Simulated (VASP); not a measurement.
VASP runs on Ru (space group P6_3/mmc) share one base input (PBE GGA, plane waves, VASP's PBE PAW potentials (set 64)) and change the settings named in each case.

**INCAR**
```
SYSTEM = Ru
PREC = Accurate
ENCUT = 300
EDIFF = 1E-6
NELM = 100
ALGO = Normal
LREAL = .FALSE.
LASPH = .TRUE.
ISMEAR = 0
SIGMA = 0.136
GGA = PE
LMAXMIX = 4
LWAVE = .FALSE.
LCHARG = .FALSE.
ISIF = 2
```

**KPOINTS**
```
Regular mesh
0
Gamma
  11 11 6
```

### POSCAR
```
Ru
1
    2.7460100000     0.0000000000     0.0000000000
   -1.3730050000     2.3781150000     0.0000000000
    0.0000000000     0.0000000000     4.3282800000
Ru
2
Direct
  0.3333330000   0.6666670000   0.2500000000
  0.6666670000   0.3333330000   0.7500000000
```

POTCAR, in this order: Ru_pv (PBE.64 set). Program: vasp_std.

### Question
The input is changed, and against the base run the energy per atom (σ→0) rises by 5.275 eV/atom; the pressure falls by 227.63 GPa. Name the change that produced these shifts.
A) ENCUT = 180, ISMEAR = -1, KPOINTS 6×6×6 Γ-centred mesh
B) ENCUT = 210, GGA removed, ISMEAR = -1, KPOINTS 8×8×8 Γ-centred mesh, POTCAR Ru_pv (LDA.64 set)
C) EDIFF = 1E-04, ENCUT = 150, KPOINTS 4×4×4 Γ-centred mesh shifted by (0.5, 0.5, 0.5)
D) ENCUT = 180, KPOINTS 1×1×1 Γ-centred mesh shifted by (0.5, 0.5, 0.5)

### Answer
D, ENCUT = 180, KPOINTS 1×1×1 Γ-centred mesh shifted by (0.5, 0.5, 0.5)

Two errors are mixed in these shifts. A single k-point can't sample the bands of a metal, which puts both energy and pressure off. At this cut-off the stress also carries a Pulay error, which pulls relaxed volumes low.

The structure comes from a computed database's Ru entry; how it stands against other phases isn't given here. The cell was not relaxed at this level.
